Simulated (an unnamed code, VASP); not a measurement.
# PbS in two plane-wave programs

Aim: how closely do two programs agree when they are given the same cell, functional and k mesh? The cell is taken from a series of runs on this material, whose earlier steps may have relaxed, scaled, displaced or heated it; both programs get it as it stands.

Calculated with the unnamed code; plane waves, with VASP 6.6.1 beside it; HSE06.

**1. The starting structure**

Symmetry: Fm-3m, No. 225, cubic system. Conventional cell: a = 5.902 Å, b = 5.902 Å, c = 5.902 Å, α = 90.00°, β = 90.00°, γ = 90.00°. Pb has 6 S at 2.95 Å nearest. S has 6 Pb at 2.95 Å nearest. Farther neighbours and most contacts between anions are not listed. That group holds within 0.01 Å; judged at 0.001 Å it is I4/mmm (No. 139).

Structure file:

```cif
data_structure
_symmetry_space_group_name_H-M 'P 1'
_symmetry_Int_Tables_number 1
_cell_length_a 4.1739
_cell_length_b 4.1739
_cell_length_c 5.8989
_cell_angle_alpha 90.000
_cell_angle_beta 90.000
_cell_angle_gamma 90.000
_cell_volume 102.77
loop_
_atom_site_label
_atom_site_type_symbol
_atom_site_fract_x
_atom_site_fract_y
_atom_site_fract_z
_atom_site_occupancy
Pb1 Pb 0.00000 0.00000 0.00000 1
Pb2 Pb 0.50000 0.50000 0.50000 1
S3 S 0.00000 0.00000 0.50000 1
S4 S 0.50000 0.50000 0.00000 1
```

**2. VASP: single point, HSE06**

A single point takes one fixed geometry, so differences don't come from the geometry; what else differs is listed under the comparison.

Lines of VASP's logs that name or quote its potential files are left out.

The run reads the wave functions of an earlier VASP run, which isn't shown here.

INCAR reads:

```
SYSTEM = PbS
PREC = Accurate
ENCUT = 400
EDIFF = 1E-06
NELM = 100
ISMEAR = -1
SIGMA = 0.02
LREAL = .FALSE.
ALGO = Normal
LHFCALC = .TRUE.
AEXX = 0.25
GGA = PE
HFSCREEN = 0.208
LASPH = .TRUE.
NBANDS = 26
PRECFOCK = Fast
LORBIT = 11
LWAVE = .FALSE.
LCHARG = .FALSE.
KPAR = 8
ISIF = 2
```

POSCAR reads:

```
PbS
1.0
    4.1739310000      0.0000000000      0.0000000000
    0.0000000000      4.1739310000      0.0000000000
    0.0000000000      0.0000000000      5.8989428757
Pb S
2 2
Direct
    0.0000000000      0.0000000000      0.0000000000
    0.5000000000      0.5000000000      0.5000000000
    0.0000000000      0.0000000000      0.5000000000
    0.5000000000      0.5000000000      0.0000000000
```

KPOINTS reads:

```
Automatic mesh
0
Gamma
5 5 3
0 0 0
```

Potentials, in the order of the species: Pb_d and S (PBE family, release 64).

Started as:

```bash
mpirun -np 8 vasp_std
```

Numbers of over 12 decimals in the logs are rounded to 6 here.

Output:

```text
[banner, memory and clock lines left out]
running    8 mpi-ranks, on    1 nodes
 distrk:  each k-point on    1 cores,    8 groups
 distr:  one band on    1 cores,    1 groups

 POSCAR found type information on POSCAR PbS
 POSCAR found :  2 types and       4 ions
|                                                                             |
|           W    W    AA    RRRRR   N    N  II  N    N   GGGG   !!!           |
|           W    W   A  A   R    R  NN   N  II  NN   N  G    G  !!!           |
|           W    W  A    A  R    R  N N  N  II  N N  N  G       !!!           |
|           W WW W  AAAAAA  RRRRR   N  N N  II  N  N N  G  GGG   !            |
|           WW  WW  A    A  R   R   N   NN  II  N   NN  G    G                |
|           W    W  A    A  R    R  N    N  II  N    N   GGGG   !!!           |
|                                                                             |
|     For optimal performance we recommend to set                             |
|       NCORE = 2 up to number-of-cores-per-socket                            |
|     NCORE specifies how many cores store one orbital (NPAR=cpu/NCORE).      |
|     This setting can greatly improve the performance of VASP for DFT.       |
|     The default, NCORE=1 might be grossly inefficient on modern             |
|     multi-core architectures or massively parallel machines. Do your        |
|     Unfortunately you need to use the default for GW and RPA                |
|     calculations (for HF NCORE is supported but not extensively tested      |
|     yet).                                                                   |
|                                                                             |

 LDA part: xc-table for (Slater+PW92), standard interpolation
 found WAVECAR, reading the header
 POSCAR, INCAR and KPOINTS ok, starting setup
 FFT: planning ... GRIDC
 FFT: planning ... GRID_SOFT
 FFT: planning ... GRID
 reading WAVECAR
 the WAVECAR file was read successfully
 initial charge from wavefunction
 entering main loop
       N       E                     dE             d eps       ncg     rms          rms(c)
DAV:   1    -0.208566871526E+02   -0.20857E+02   -0.80852E-01   702   0.920E+00    0.124E+00
DAV:   2    -0.208658553620E+02   -0.91682E-02   -0.61372E-02   766   0.133E+00    0.737E-01
DAV:   3    -0.208643435942E+02    0.15118E-02   -0.66306E-03   868   0.733E-01    0.448E-01
DAV:   4    -0.208640278187E+02    0.31578E-03   -0.87269E-04   768   0.273E-01    0.260E-01
DAV:   5    -0.208639570201E+02    0.70799E-04   -0.12453E-04   848   0.119E-01    0.143E-01
DAV:   6    -0.208639249871E+02    0.32033E-04   -0.20697E-05   716   0.504E-02    0.727E-02
DAV:   7    -0.208639152426E+02    0.97444E-05   -0.99589E-06   610   0.256E-02    0.339E-02
DAV:   8    -0.208639130445E+02    0.21981E-05   -0.28080E-06   628   0.130E-02    0.171E-02
DAV:   9    -0.208639128530E+02    0.19142E-06   -0.87044E-07   414   0.731E-03
   1 F= -.20863913E+02 E0= -.20863913E+02  d E =-.564717E-11
```

From OUTCAR (step 2):

```text
ion  position               nearest neighbor table
   1  0.000  0.000  0.000-   3 2.95   3 2.95   4 2.95   4 2.95   4 2.95   4 2.95
   2  0.500  0.500  0.500-   4 2.95   4 2.95   3 2.95   3 2.95   3 2.95   3 2.95
   3  0.000  0.000  0.500-   1 2.95   1 2.95   2 2.95   2 2.95   2 2.95   2 2.95
   4  0.500  0.500  0.000-   2 2.95   2 2.95   1 2.95   1 2.95   1 2.95   1 2.95

  LATTYP: Found a simple tetragonal cell.
 ALAT       =     4.1739310000
 C/A-ratio  =     1.4132823172

 Subroutine GETGRP returns: Found 16 space group operations
 (whereof 16 operations were pure point group operations)

The static configuration has the point symmetry D_4h.

 Found     12 irreducible k-points:

   k-points           NKPTS =     12   k-points in BZ     NKDIM =     75   number of bands    NBANDS=     26

   dimension x,y,z NGX =    28 NGY =   28 NGZ =   40
   dimension x,y,z NGXF=    56 NGYF=   56 NGZF=   80

   ENCUT  =  400.0 eV  29.40 Ry    5.42 a.u.   6.81  6.81  9.62*2*pi/ulx,y,z

   NELECT =      40.0000    total number of electrons

 k-points in reciprocal lattice and weights: Automatic mesh
   0.00000000  0.00000000  0.00000000       0.013
   0.20000000  0.00000000  0.00000000       0.053
   0.40000000  0.00000000  0.00000000       0.053
   0.20000000  0.20000000  0.00000000       0.053
   0.40000000  0.20000000  0.00000000       0.107
   0.40000000  0.40000000  0.00000000       0.053
   0.00000000  0.00000000  0.33333333       0.027
   0.20000000  0.00000000  0.33333333       0.107
   0.40000000  0.00000000  0.33333333       0.107
   0.20000000  0.20000000  0.33333333       0.107
   0.40000000  0.20000000  0.33333333       0.213
   0.40000000  0.40000000  0.33333333       0.107

  exchange ACFDT corr.  =         0.00000000  see jH, gK, PRB 81, 115126

 average (electrostatic) potential at core
       1 -85.6231       2 -85.6231       3 -81.6824       4 -81.6824

 E-fermi :   5.7225

 k-point     1 :       0.0000    0.0000    0.0000
  band No.  band energies     occupation
    ...
     16       1.6870      2.00000
     17       1.6870      2.00000
     18       3.0918      2.00000
     19       3.0994      2.00000
     20       3.0994      2.00000
     21      10.0323      0.00000
     22      11.8281      0.00000
     23      11.8281      0.00000
     24      11.8530      0.00000
     25      12.2714      0.00000
    ...

 k-point     2 :       0.2000    0.0000    0.0000
  band No.  band energies     occupation
    ...
     16       2.0579      2.00000
     17       2.5418      2.00000
     18       2.7898      2.00000
     19       3.3371      2.00000
     20       3.9723      2.00000
     21       9.6514      0.00000
     22       9.9862      0.00000
     23      10.2061      0.00000
     24      11.0335      0.00000
     25      11.0945      0.00000
    ...

 k-point     3 :       0.4000    0.0000    0.0000
  band No.  band energies     occupation
    ...
     16       1.9330      2.00000
     17       2.9667      2.00000
     18       3.5971      2.00000
     19       4.0959      2.00000
     20       5.1058      2.00000
     21       7.5553      0.00000
     22       8.3667      0.00000
     23       8.6976      0.00000
     24       9.2341      0.00000
     25      10.5576      0.00000
    ...

  Total        1.3771597      1.3771597      0.5195812      0.0000000     -0.0000000      0.0000000
  in kB       21.4699066     21.4699066      8.1002667      0.0000000     -0.0000000      0.0000000
  external PRESSURE =      17.0133600 kB  Pullay stress =       0.0000000 kB

  energy-cutoff  :      400.00
  volume of cell :      102.77
      direct lattice vectors                 reciprocal lattice vectors
     4.173931000  0.000000000  0.000000000     0.239582303  0.000000000  0.000000000
     0.000000000  4.173931000  0.000000000     0.000000000  0.239582303  0.000000000
     0.000000000  0.000000000  5.898942876     0.000000000  0.000000000  0.169521899

 POSITION                                       TOTAL-FORCE (eV/Angst)
 -----------------------------------------------------------------------------------
      0.00000      0.00000      0.00000         0.000000      0.000000     -0.000000
      2.08697      2.08697      2.94947         0.000000      0.000000     -0.000000
      0.00000      0.00000      2.94947        -0.000000     -0.000000      0.000000
      2.08697      2.08697      0.00000         0.000000      0.000000     -0.000000
 -----------------------------------------------------------------------------------
    total drift:                               -0.000003     -0.000001     -0.000001

  FREE ENERGIE OF THE ION-ELECTRON SYSTEM (eV)
  ---------------------------------------------------
  free  energy   TOTEN  =       -20.8639128530 eV

  energy  without entropy=      -20.8639128530  energy(sigma->0) =      -20.86391285

 total charge
# of ion       s       p       d       tot
------------------------------------------
    1        1.518   0.483   9.851  11.853
    2        1.518   0.483   9.851  11.853
    3        1.346   2.359   0.000   3.705
    4        1.346   2.359   0.000   3.705
--------------------------------------------------
tot          5.728   5.685  19.703  31.116

[... 3 further parts left out ...]
```

The run ends at a pressure of 1.70 GPa.

(Continued in part 2 of 2.)

[Lines on the potential files, build, host, timing and source positions are cut from VASP's logs without a mark.]

[Logs are printed without paths, hosts, clocks, repeated set-up lines and the standing remarks that a program may print on its own settings, such as how far it seeks lower states.]

[Hosts, paths, dates, database ids (printed as entryN), source tags and the programs' standing remarks are cut or masked in the printed files.]

[VASP runs that did not converge can be left out without a line of their own.]
